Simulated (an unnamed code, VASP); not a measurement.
## Sb (buckled honeycomb sheet of Sb): VASP beside the unnamed code

Wanted: the spread between two codes on one cell, functional and k mesh. Of the first pair: The structure shown is the start of the unnamed-code relaxation below; VASP solves that cell, so the two are compared at the walk's first step.

Main program and level: unnamed code; plane waves, with VASP 6.6.1 beside it; PBE.

### Step 1. Starting point

The cell holds 2 atoms: 2 Sb. Cell: a = 4.054 Å, b = 4.054 Å, c = 14.500 Å, α = 90.0°, β = 90.0°, γ = 120.0°. As first built, before any earlier steps moved the atoms or strained the cell (in the runner's words): own sheet built from covalent radii; start for a relaxation. Vacuum lies along c.

### Step 2. The unnamed code: relaxation, PBE

The unnamed code runs on its default PAW (the set named soft_2) files.

The two programs are compared at the cell with which this relaxation starts, whose forces are those of its first step.

File input.yaml:

```yaml
crystal:
  lattice:
    - [4.054035, 0.0, 0.0]
    - [-2.027018, 3.510897, 0.0]
    - [0.0, 0.0, 14.5]
  atoms:
    - { symbol: Sb, position: [0.33333333, 0.66666667, 0.55172414] }
    - { symbol: Sb, position: [0.66666667, 0.33333333, 0.44827586] }
kpoints:
  mp_grid: { grid: [5, 5, 1] }
scf:
  occupations: { method: fermi_dirac, width: 0.05 }
  max_iter: 100
hamiltonian:
  xc: pbe
relax:
  adjacent_minimum: "off"
  f_tol: 0.05
  max_steps: 40
  cell: { fix: [c, alpha, beta] }
```

The run is started by

```
> dft run input.yaml --threads 4 --pin off --max-ram 10240MiB --backend cpu --events-out ev --progress --plain --runs-dir out
```

Numbers of over 12 decimals in the logs are rounded to 6 here.

Output:

```text
Engine: dft, aarch64-unknown-linux-gnu
Pseudopotentials: kind: paw
Pseudopotential: Sb, paw, valence charge 15, recommended cutoff 420 eV (normal), Sb.paw
Functional definition: PBE
  parameter kappa = 0.804
  parameter beta = 0.066725
  exchange = pbe_x(kappa = kappa, mu = beta*pi^2/3)
  correlation = pbe_c(beta = beta)
Crystal: 2 atoms, lattice volume = 206.383 Å³
Basis set: ecut = 420 eV, 4045 PW (Γ), exchange–correlation on 60×60×200 points (8 copies of the dense FFT grid, shifted against one another)
Bands: 19, of which v1, the nominal top of the filled ones, is band 15 counted from 1 (14 counted from 0)
Symmetry: 12 space group operations
Space group: P-3m1 (ITA 164), of the structure as read, at distance tolerance 5.9e-5 Å
k-points: 5 of 25
Non-local potential: Sb, projectors of the file, l = 0: 2, l = 1: 2, l = 2: 2, l = 3: 2
PAW form: soft (Blöchl's): semilocal exchange-correlation on the pseudo side does not see the compensation charge
PAW one-centre angular grid: Sb, 590 points (default); XC on 64 Gauss nodes
Initial density: superposition of atomic densities (neutral atoms: chi_scale 0, normalization atom), corrected by the library's trained network
Initial wavefunctions: pseudopotential atomic-orbital guess
Functional: x = pbe(κ = 0.804, μ = 0.219515), c = pbe(β = 0.066725)
SCF iter   1: F=—  HF=-12968.642237 eV  |F-HF|=—  |Δ(HF+E_count)|=         —  Δρ=8.52e-4  dr2=1.83e-3  ethr=1.77e-3  ⟨swp⟩=7.2  Hψ=548  notcnv=0
preconditioner: auto → Resta (q_TF=auto, 1.978 Å⁻¹)  ε∞=2.0  [insulator: Δε(μ)=1.697 eV  Ē_g=8.219 eV  σ=0.050 eV  W_gap=1.00  n_scr=26 (ndim 8)  ℏωp=8.2 eV  f_vac=0.629  D(μ)=0.00/eV (n_scr^D=0)  ε∞_Penn≈2.0  vacuum switching on, ρ_ref=4.9e-3 e/Å³]
SCF iter   2: F=—  HF=-12968.643181 eV  |F-HF|=—  |Δ(HF+E_count)|=   9.44e-4  Δρ=5.87e-4  dr2=1.01e-3  ethr=6.10e-6  ⟨swp⟩=2.4  Hψ=232  notcnv=0
SCF iter   3: F=—  HF=-12968.643962 eV  |F-HF|=—  |Δ(HF+E_count)|=   7.81e-4  Δρ=1.95e-4  dr2=9.41e-5  ethr=3.35e-6  ⟨swp⟩=3.4  Hψ=188  notcnv=0
SCF iter   4: F=—  HF=-12968.644130 eV  |F-HF|=—  |Δ(HF+E_count)|=   1.68e-4  Δρ=9.06e-5  dr2=1.28e-5  ethr=3.14e-7  ⟨swp⟩=3.4  Hψ=196  notcnv=0
SCF iter   5: F=—  HF=-12968.644128 eV  |F-HF|=—  |Δ(HF+E_count)|=   1.83e-6  Δρ=4.52e-5  dr2=4.95e-6  ethr=4.27e-8  ⟨swp⟩=2.0  Hψ=176  notcnv=0
SCF iter   6: F=—  HF=-12968.644127 eV  |F-HF|=—  |Δ(HF+E_count)|=   1.08e-6  Δρ=7.59e-6  dr2=1.07e-7  ethr=1.65e-8  ⟨swp⟩=2.0  Hψ=170  notcnv=0
SCF iter   7: F=-12968.644127 eV  HF=-12968.644127 eV  |F-HF|=4.63e-9  |Δ(HF+E_count)|=   3.18e-8  Δρ=1.47e-6  dr2=6.22e-9  ethr=3.33e-10  ⟨swp⟩=5.0  Hψ=353  notcnv=0
SCF 1 converged in 7 iterations: F = -12968.644127 eV  dr2 = 6.22e-9
  greatest PAW one-centre occupation: 0.996 electrons in one spin orbital (limit 2), on the Sb atom at site 1 (counted from 0), in its partial waves of l = 2
relax step   1: F+E_penalty+E_count = -12968.64412717 eV  Δ(F+E_penalty+E_count) = +0.000e0 eV  max|allowed force component| = 1.544e0 eV/Å  Δτ_max = 0.0000 Å  P = +1.681 GPa  Ω = 206.383 Å³  fix = [c, alpha, beta]  reactions: c +1.797 GPa  (7 SCF iters, dr2 threshold 1.00e-7 eV, accepted)
[...]
relax step   2: F+E_penalty+E_count = -12968.50943774 eV  Δ(F+E_penalty+E_count) = +1.347e-1 eV  max|allowed force component| = 1.948e0 eV/Å  Δτ_max = 0.1989 Å  P = -1.235 GPa  Ω = 208.671 Å³  energy of the carried Pulay correction = -1.411e-4 eV  fix = [c, alpha, beta]  (6 SCF iters, dr2 threshold 2.00e-7 eV, rejected (line search))
[...]
relax step   3: F+E_penalty+E_count = -12968.77431674 eV  Δ(F+E_penalty+E_count) = -1.302e-1 eV  max|allowed force component| = 2.265e-1 eV/Å  Δτ_max = 0.0778 Å  P = -0.107 GPa  Ω = 213.732 Å³  energy of the carried Pulay correction = -4.477e-4 eV  fix = [c, alpha, beta]  reactions: c -0.280 GPa  (9 SCF iters, accepted)
[...]
relax step   4: F+E_penalty+E_count = -12968.77757448 eV  Δ(F+E_penalty+E_count) = -3.258e-3 eV  max|allowed force component| = 2.853e-2 eV/Å  Δτ_max = 0.0129 Å  P = +0.005 GPa  Ω = 214.688 Å³  energy of the carried Pulay correction = -5.048e-4 eV  fix = [c, alpha, beta]  reactions: c -0.034 GPa  (5 SCF iters, dr2 threshold 2.00e-7 eV, accepted)
[...]
relax step   5: F+E_penalty+E_count = -12968.77801407 eV  Δ(F+E_penalty+E_count) = -4.396e-4 eV  max|allowed force component| = 2.862e-2 eV/Å  Δτ_max = 0.0000 Å  P = +0.003 GPa  Ω = 214.688 Å³  fix = [c, alpha, beta]  reactions: c -0.035 GPa  stress off target by 2.20e-2 GPa on what of the cell is left free  SCF on the basis re-selected at this cell (its energy is not comparable with the rows above)  (5 SCF iters)
basis re-selected at this cell: Δ(F+E_penalty+E_count) = -4.396e-4 eV, ΔP = -0.002 GPa vs the last step (what re-selecting the basis moved, of the pressure what is left beyond the Pulay correction that the steps carried, after the strain that the cell walked since its last selection, with what the two solves' SCF thresholds leave and, on support functions, any second-order correction that the steps lacked; it is no m [...]
SCF converged after 5 iterations
Free energy (F): -12968.778014 eV
Harris-Foulkes:  -12968.778014 eV  (|F-HF|=6.55e-11)
Internal energy: -12968.778014 eV  (E = F + TS)
E sigma→0 (E₀):  -12968.778014 eV
Entropy (-TS):   -0.000000 eV (-0.000 meV/atom)
Fermi energy:    -0.150996 eV
--- Per-component energies (eV) ---
  E_band       = -637.369487
  E_kinetic    = 412.542051
  E_local      = -11233.832590  (includes V_loc(G=0)·N_el)
  E_nonlocal   = 724.246953
  E_hartree    = 5319.551116
  E_xc         = -275.678329
  E_vxc        = -190.716537  (∫ρ·V_xc dr)
  E_paw        = -9150.571464  (= ΣΔE_a)
  E_vpaw       = -988.711642  (= ΣTr[D̂ρ^β])
  E_aug_tail   = -0.000003  (compensation charges beyond the density's cutoff)
  E_ewald      = 1234.964252
  E_smearing   = -0.000000  (= −TS)
  E_closure    = -0.000000  (closes the sum)
  Σ components = -12968.778014   (vs F -12968.778014, Δ=0.00e0)
--- Forces (eV/Å), atoms counted from 1 ---
  atom   1  Sb     0.00000000    -0.00000000    -0.02861808
  atom   2  Sb     0.00000000     0.00000000     0.02861808
  max |Σ_I F_I| component: 3.70e-17 eV/Å
--- Stress (GPa, compression-positive) ---
        0.022001      -0.000000      -0.000000
       -0.000000       0.022001      -0.000000
        0.000000      -0.000000      -0.035291
  P = ⅓ Tr σ = 0.0029 GPa (0.029 kbar)
--- Relaxed structure (4 steps of the walk, 3 accepted, 1 SCFs on fresh bases) ---
  F+E_penalty+E_count = -12968.77801407 eV   max|allowed force component| = 2.862e-2 eV/Å   (the final SCF, on the basis selected at the relaxed cell)
  cell:  # Å, volume = 214.6882 Å³
    - [4.134802, 2.944263310556366e-7, 0]
    - [-2.067401, 3.580844, 0]
    - [0, 0, 14.5]
  atoms:
    - { symbol: Sb, position: [0.333333, 0.666667, 0.556200] }
    - { symbol: Sb, position: [0.666667, 0.333333, 0.443800] }
```

Wall time 1.7 s (4 threads of Arm Neoverse V2, shared host); peak memory 0.42 GiB.

The column dr2 measures how far the density is from self-consistency, as an energy; F and HF (Harris–Foulkes) agree once it is small.

### Step 3. VASP: single point, PBE, start cell, pair 1

The same cell, functional, mesh and smearing now go to VASP, with its own data sets.

Lines of VASP's logs that name or quote its potential files are left out.

File INCAR:

```
SYSTEM = Sb
PREC = Accurate
ENCUT = 400
EDIFF = 1E-06
NELM = 120
ISMEAR = -1
SIGMA = 0.05
LREAL = .FALSE.
ALGO = Normal
GGA = PE
NBANDS = 11
LORBIT = 11
LWAVE = .FALSE.
LCHARG = .FALSE.
ISIF = 2
LASPH = .TRUE.
GGA_COMPAT = .FALSE.
EFERMI = MIDGAP
```

File POSCAR:

```
Sb
1.0
    4.0540350000      0.0000000000      0.0000000000
   -2.0270180000      3.5108970000      0.0000000000
    0.0000000000      0.0000000000     14.5000000000
Sb
2
Direct
    0.3333334156      0.6666666667      0.5517241379
    0.6666665844      0.3333333333      0.4482758621
```

File KPOINTS:

```
Automatic mesh
0
Gamma
5 5 1
0 0 0
```

The projector-augmented-wave data sets are Sb (PBE family, release 64).

The run is started by

```
> mpirun -np 1 vasp_std
```

Output:

```text
[banner, memory and clock lines left out]
running    1 mpi-ranks, on    1 nodes
 distrk:  each k-point on    1 cores,    1 groups
 distr:  one band on    1 cores,    1 groups

 POSCAR found type information on POSCAR Sb
 POSCAR found :  1 types and       2 ions
 LDA part: xc-table for (Slater+PW92), standard interpolation
 POSCAR, INCAR and KPOINTS ok, starting setup
 FFT: planning ... GRIDC
 FFT: planning ... GRID_SOFT
 FFT: planning ... GRID
 WAVECAR not read
 entering main loop
       N       E                     dE             d eps       ncg     rms          rms(c)
DAV:   1     0.470653354779E+02    0.47065E+02   -0.25117E+03   110   0.494E+02
DAV:   2    -0.416603149891E+01   -0.51231E+02   -0.49318E+02   163   0.982E+01
DAV:   3    -0.791006182690E+01   -0.37440E+01   -0.37315E+01   144   0.307E+01
DAV:   4    -0.796761420995E+01   -0.57552E-01   -0.57541E-01   130   0.466E+00
DAV:   5    -0.796979703942E+01   -0.21828E-02   -0.21828E-02   160   0.925E-01    0.347E+00
DAV:   6    -0.792961454628E+01    0.40182E-01   -0.22637E-02   128   0.761E-01    0.219E+00
DAV:   7    -0.790972929194E+01    0.19885E-01   -0.53758E-02   122   0.117E+00    0.138E-01
DAV:   8    -0.790968555740E+01    0.43735E-04   -0.36725E-03   131   0.333E-01    0.343E-02
DAV:   9    -0.790970539816E+01   -0.19841E-04   -0.21825E-04   151   0.910E-02    0.229E-02
DAV:  10    -0.790969097948E+01    0.14419E-04   -0.51266E-05   122   0.346E-02    0.155E-02
DAV:  11    -0.790968136808E+01    0.96114E-05   -0.30524E-05   122   0.243E-02    0.701E-03
DAV:  12    -0.790975569116E+01   -0.74323E-04   -0.37571E-05   113   0.211E-02    0.513E-03
DAV:  13    -0.790976194708E+01   -0.62559E-05   -0.68907E-07   136   0.482E-03    0.350E-03
DAV:  14    -0.790980170710E+01   -0.39760E-04   -0.17711E-06   113   0.637E-03    0.298E-03
DAV:  15    -0.790980579433E+01   -0.40872E-05   -0.52460E-08   115   0.934E-04    0.142E-03
DAV:  16    -0.790981479423E+01   -0.89999E-05   -0.59991E-07   116   0.208E-03    0.573E-04
DAV:  17    -0.790981509950E+01   -0.30527E-06   -0.21474E-08   115   0.415E-04
   1 F= -.79098151E+01 E0= -.79098151E+01  d E =-.724109E-07
```

Hardware: 1 MPI rank of Intel Xeon Platinum 8488C (Sapphire Rapids), shared host.

OUTCAR, selected parts (step 3):

```text
ion  position               nearest neighbor table
   1  0.333  0.667  0.552-   2 2.78   2 2.78   2 2.78
   2  0.667  0.333  0.448-   1 2.78   1 2.78   1 2.78

  LATTYP: Found a hexagonal cell.
 ALAT       =     4.0540350000
 C/A-ratio  =     3.5766834771

 Subroutine GETGRP returns: Found 12 space group operations
 (whereof 12 operations were pure point group operations)

The static configuration has the point symmetry D_3d.

 Found      5 irreducible k-points:

   k-points           NKPTS =      5   k-points in BZ     NKDIM =      5   number of bands    NBANDS=     11

   dimension x,y,z NGX =    28 NGY =   28 NGZ =   96
   dimension x,y,z NGXF=    56 NGYF=   56 NGZF=  192

   ENCUT  =  400.0 eV  29.40 Ry    5.42 a.u.   6.61  6.61 23.65*2*pi/ulx,y,z

   NELECT =      10.0000    total number of electrons

 k-points in reciprocal lattice and weights: Automatic mesh
   0.00000000  0.00000000  0.00000000       0.040
   0.20000000 -0.00000000  0.00000000       0.240
   0.40000000 -0.00000000  0.00000000       0.240
   0.20000000  0.20000000  0.00000000       0.240
   0.40000000  0.20000000  0.00000000       0.240

 average (electrostatic) potential at core
       1 -93.8407       2 -93.8407

 E-fermi :  -1.0256

 k-point     1 :       0.0000    0.0000    0.0000
  band No.  band energies     occupation
      1     -13.4937      2.00000
      2      -7.6105      2.00000
      3      -1.9454      2.00000
      4      -1.9115      2.00000
      5      -1.9115      2.00000
      6      -0.1456      0.00000
      7       1.2350      0.00000
      8       1.2350      0.00000
      9       2.9219      0.00000
     10       2.9886      0.00000
    ...

 k-point     2 :       0.2000   -0.0000    0.0000
  band No.  band energies     occupation
      1     -13.0431      2.00000
      2      -7.7224      2.00000
      3      -4.1757      2.00000
      4      -2.6790      2.00000
      5      -1.8445      2.00000
      6      -0.0164      0.00000
      7       2.0397      0.00000
      8       2.0656      0.00000
      9       3.3108      0.00000
     10       3.5002      0.00000
    ...

 k-point     3 :       0.4000   -0.0000    0.0000
  band No.  band energies     occupation
      1     -11.8332      2.00000
      2      -9.1040      2.00000
      3      -4.7482      2.00000
      4      -3.4713      2.00000
      5      -2.6285      2.00000
      6      -0.2090      0.00000
      7       1.3874      0.00000
      8       2.3926      0.00000
      9       3.9002      0.00000
     10       4.6658      0.00000
    ...

  Total        2.1877619      2.1877616      2.5261083     -0.0000003      0.0000000      0.0000000
  in kB       16.9838857     16.9838828     19.6105136     -0.0000024      0.0000000      0.0000000
  external PRESSURE =      17.8594274 kB  Pullay stress =       0.0000000 kB

  energy-cutoff  :      400.00
  volume of cell :      206.38
      direct lattice vectors                 reciprocal lattice vectors
     4.054035000  0.000000000  0.000000000     0.246667826  0.142413783  0.000000000
    -2.027018000  3.510897000  0.000000000     0.000000000  0.284827496  0.000000000
     0.000000000  0.000000000 14.500000000     0.000000000  0.000000000  0.068965517

 POSITION                                       TOTAL-FORCE (eV/Angst)
 -----------------------------------------------------------------------------------
      0.00000      2.34060      8.00000         0.000000      0.000000      1.687820
      2.02702      1.17030      6.50000        -0.000000     -0.000000     -1.687820
 -----------------------------------------------------------------------------------
    total drift:                               -0.000000     -0.000000     -0.000000

  FREE ENERGIE OF THE ION-ELECTRON SYSTEM (eV)
  ---------------------------------------------------
  free  energy   TOTEN  =        -7.9098150995 eV

  energy  without entropy=       -7.9098150271  energy(sigma->0) =       -7.90981506

 total charge
# of ion       s       p       d       tot
------------------------------------------
    1        1.203   1.226   0.033   2.462
    2        1.203   1.226   0.033   2.462
--------------------------------------------------
tot          2.405   2.452   0.067   4.923

[... 2 further parts left out ...]
```

### Step 4. Side by side

Known differences besides the potentials themselves: the data sets hold 30 valence electrons in the unnamed code (on its default PAW (the set named soft_2) files) and 10 in VASP; the cutoff is 420 eV in the unnamed code and 400 eV in VASP. Total energies have different zeros and are not compared.

Forces (eV/Å; atoms numbered as in POSCAR):

```tsv
atom	unnamed code x, y, z	VASP x, y, z
Sb1	0.000, 0.000, 1.544	0.000, 0.000, 1.688
Sb2	0.000, 0.000, -1.544	0.000, 0.000, -1.688
```

The forces differ by 83 meV/Å r.m.s., which is 8.5 % of the r.m.s. force of 0.974 eV/Å (both taken over all components). Where the cell holds vacuum, a pressure given here is an average over it and none of the material.

### Step 5. The unnamed code: relaxation, PBE

This run makes the geometry at which the two programs are then compared.

The structure compared here is the end of the unnamed-code relaxation.

This is the run of step 2 again, met here at its other cell.

### Step 6. VASP: single point, PBE, cell relaxed in part, pair 2

The same cell, functional, mesh and smearing now go to VASP, with its own data sets.

INCAR: that of step 3 with these lines changed.

```diff
@@ -2,3 +2,3 @@
 PREC = Accurate
-ENCUT = 400
+ENCUT = 500
 EDIFF = 1E-06
```

File POSCAR:

```
Sb
1.0
    4.1348022659      0.0000002944      0.0000000000
   -2.0674013879      3.5808436547      0.0000000000
    0.0000000000      0.0000000000     14.5000000000
Sb
2
Direct
    0.3333333333      0.6666666667      0.5561996946
    0.6666666667      0.3333333333      0.4438003054
```

KPOINTS is that of step 3.

The run is started by

```
> mpirun -np 1 vasp_std
```

Output:

```text
[... set-up lines as in an earlier step ...]
 entering main loop
       N       E                     dE             d eps       ncg     rms          rms(c)
DAV:   1     0.467852741010E+02    0.46785E+02   -0.28869E+03   110   0.591E+02
DAV:   2    -0.383540182115E+01   -0.50621E+02   -0.47680E+02   150   0.954E+01
DAV:   3    -0.805253934689E+01   -0.42171E+01   -0.41828E+01   152   0.331E+01
DAV:   4    -0.810399456447E+01   -0.51455E-01   -0.51448E-01   125   0.450E+00
[...]
DAV:  14    -0.806083602166E+01   -0.45083E-04   -0.89862E-07   133   0.456E-03    0.902E-04
DAV:  15    -0.806084988344E+01   -0.13862E-04   -0.87420E-07   122   0.282E-03    0.354E-04
DAV:  16    -0.806085069776E+01   -0.81432E-06   -0.39118E-08   112   0.613E-04
   1 F= -.80608507E+01 E0= -.80608506E+01  d E =-.170591E-06
```

OUTCAR, selected parts (step 6):

```text
  Total        0.0631051      0.0631051      0.0868441      0.0000000     -0.0000000      0.0000000
  in kB        0.4709413      0.4709413      0.6481014      0.0000000     -0.0000000      0.0000000
  external PRESSURE =       0.5299947 kB  Pullay stress =       0.0000000 kB

 POSITION                                       TOTAL-FORCE (eV/Angst)
 -----------------------------------------------------------------------------------
     -0.00000      2.38723      8.06490         0.000000      0.000000      0.055071
      2.06740      1.19361      6.43510        -0.000000     -0.000000     -0.055071
 -----------------------------------------------------------------------------------
    total drift:                               -0.000000      0.000000      0.000000

  FREE ENERGIE OF THE ION-ELECTRON SYSTEM (eV)
  ---------------------------------------------------
  free  energy   TOTEN  =        -8.0608506978 eV

  energy  without entropy=       -8.0608505272  energy(sigma->0) =       -8.06085061

[... 1 part as in an earlier step ...]

[... 2 further parts left out ...]
[key lines of the parts left out:]
E-fermi :  -0.9719
```

### Step 7. Differences

What differs besides the data sets and the points named for the pairs above, as far as they apply: the data sets hold 30 valence electrons in the unnamed code (on its default PAW (the set named soft_2) files) and 10 in VASP; the cutoff is 420 eV in the unnamed code and 500 eV in VASP; the unnamed code's pressure holds a Pulay correction, VASP's none. Total energies have different zeros and are not compared.

Both answers:

```tsv
quantity	unnamed code	VASP	difference
pressure (GPa)	0.00	0.05	-0.05
gap on the k mesh (eV)	1.481	1.483	-0.001
```

Forces (eV/Å; atoms numbered as in POSCAR):

```tsv
atom	unnamed code x, y, z	VASP x, y, z
Sb1	0.000, 0.000, -0.029	0.000, 0.000, 0.055
Sb2	0.000, 0.000, 0.029	0.000, 0.000, -0.055
```

The forces differ by 48 meV/Å r.m.s., which is 151.9 % of the r.m.s. force of 0.032 eV/Å (both taken over all components). A gap on the mesh is an upper bound, since the band edges may lie between its points. Where the cell holds vacuum, a pressure given here is an average over it and none of the material.

(Part 1 of 2 ends here.)

[Lines on the potential files, build, host, timing and source positions are cut from VASP's logs without a mark.]

[Logs are printed without paths, hosts, clocks, repeated set-up lines and the standing remarks that a program may print on its own settings, such as how far it seeks lower states.]

[Hosts, paths, dates, database ids (printed as entryN), source tags and the programs' standing remarks are cut or masked in the printed files.]

[VASP runs that did not converge can be left out without a line of their own.]
